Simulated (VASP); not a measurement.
These are vdW-DF-cx, VASP's PBE PAW potentials (set 64) (plane waves; VASP) values and carry that method's errors.

A VASP calculation is set up with these files.

POSCAR:
```
HfC
1
    0.0000000000     2.3097266059     2.3097266059
    2.3097266059     0.0000000000     2.3097266059
    2.3097266059     2.3097266059     0.0000000000
Hf C
1 1
Direct
  0.0000000000   0.0000000000   0.0000000000
  0.5000000000   0.5000000000   0.5000000000
```

### KPOINTS
```
k-points along high-symmetry lines
15
Line-mode
Reciprocal
  0.000000   0.000000   0.000000 ! GAMMA
  0.500000   0.000000   0.500000 ! X

  0.500000   0.000000   0.500000 ! X
  0.625000   0.250000   0.625000 ! U

  0.375000   0.375000   0.750000 ! K
  0.000000   0.000000   0.000000 ! GAMMA

  0.000000   0.000000   0.000000 ! GAMMA
  0.500000   0.500000   0.500000 ! L

  0.500000   0.500000   0.500000 ! L
  0.500000   0.250000   0.750000 ! W

  0.500000   0.250000   0.750000 ! W
  0.500000   0.000000   0.500000 ! X
```

INCAR:
```
SYSTEM = HfC
PREC = Accurate
ENCUT = 520
EDIFF = 1E-7
NELM = 100
ALGO = Normal
LREAL = .FALSE.
LASPH = .TRUE.
ISMEAR = 0
SIGMA = 0.05
GGA = CX
LUSE_VDW = .TRUE.
AGGAC = 0.0
LMAXMIX = 6
LWAVE = .FALSE.
LCHARG = .FALSE.
LORBIT = 11
ICHARG = 11
```

POTCAR, in this order: Hf_pv C (PBE.64 set). Program: vasp_std. Read from the step before: CHGCAR.

The resulting files:

File OSZICAR:
```
       N       E                     dE             d eps       ncg     rms          rms(c)
DAV:   1     0.280799528990E+02    0.28080E+02   -0.78910E+03  1988   0.121E+03
DAV:   2    -0.135686487776E+02   -0.41649E+02   -0.39239E+02  2552   0.211E+02
DAV:   3    -0.150834371552E+02   -0.15148E+01   -0.14511E+01  2546   0.292E+01
DAV:   4    -0.151070416276E+02   -0.23604E-01   -0.23531E-01  2440   0.330E+00
DAV:   5    -0.151073704424E+02   -0.32881E-03   -0.32876E-03  2579   0.328E-01
DAV:   6    -0.151073789303E+02   -0.84879E-05   -0.84876E-05  2557   0.378E-02
DAV:   7    -0.151073791361E+02   -0.20581E-06   -0.20560E-06  2538   0.517E-03
DAV:   8    -0.151073791427E+02   -0.65454E-08   -0.66622E-08  1831   0.767E-04
   1 F= -.15107379E+02 E0= -.15107010E+02  d E =-.737421E-03
```

OUTCAR:
```
 val. band max:        6.3281790890   @ k =   0.5625   0.1250   0.5625

 cond. band min:       6.3971637796   @ k =   0.0714   0.0714   0.0714



 k-point     1 :       0.0000    0.0000    0.0000
  band No.  band energies     occupation
      1     -23.4562      2.00000
      2     -23.4562      2.00000
      3     -23.4562      2.00000
      4      -6.3800      2.00000
      5       7.0409      0.00000
      6       7.0409      0.00000
      7       7.0409      0.00000
      8       7.3789      0.00000
      9       7.3789      0.00000
     10       7.3789      0.00000
     11       9.4534      0.00000

 k-point     2 :       0.0357    0.0000    0.0357
  band No.  band energies     occupation
      1     -23.4655      2.00000
      2     -23.4594      2.00000
      3     -23.4594      2.00000
      4      -6.3355      2.00000
      5       6.6180      0.00000
      6       6.7484      0.00000
      7       6.7484      0.00000
      8       7.3135      0.00000
      9       7.7354      0.00000
     10       7.7354      0.00000
     11       9.4737      0.00000

 k-point     3 :       0.0714    0.0000    0.0714
  band No.  band energies     occupation
      1     -23.4927      2.00000
      2     -23.4687      2.00000
      3     -23.4687      2.00000
      4      -6.2048      2.00000
      5       5.7817      2.00000
      6       6.3988      0.14418
      7       6.3988      0.14416
      8       7.1282      0.00000
      9       8.2745      0.00000
     10       8.2745      0.00000
     11       9.5339      0.00000

 k-point     4 :       0.1071    0.0000    0.1071
  band No.  band energies     occupation
      1     -23.5358      2.00000
      2     -23.4837      2.00000
      3     -23.4837      2.00000
      4      -5.9967      2.00000
      5       4.8917      2.00000
      6       6.1088      2.00000
      7       6.1088      2.00000
      8       6.8510      0.00000
      9       8.8718      0.00000
     10       8.8718      0.00000
...
```

The density is held fixed in this step, so its total energy and stress have no physical meaning. Unless said otherwise, spin-orbit coupling is left out, though it shifts the bands of the heavy elements here.

The compound is HfC in the rock salt structure. It was relaxed first. It comes out as a metal: bands cross the Fermi level, so the printed valence band maximum and conduction band minimum are only the nearest levels below and above it on this path, not the edges of a gap.
